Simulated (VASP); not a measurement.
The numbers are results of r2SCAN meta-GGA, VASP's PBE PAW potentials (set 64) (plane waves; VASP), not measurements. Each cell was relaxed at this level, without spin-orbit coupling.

### Question
Which of these comes out without a gap?
A) Sn, I4_1/amd (141)
B) MgH2, P4_2/mnm (136)
C) ZnF2, P4_2/mnm (136)
D) La2O3, P-3m1 (164)

### Answer
A, Sn, I4_1/amd (141). The others have gaps of 4.24 eV (La2O3, P-3m1 (164)), 4.39 eV (MgH2, P4_2/mnm (136)), 4.21 eV (ZnF2, P4_2/mnm (136)).
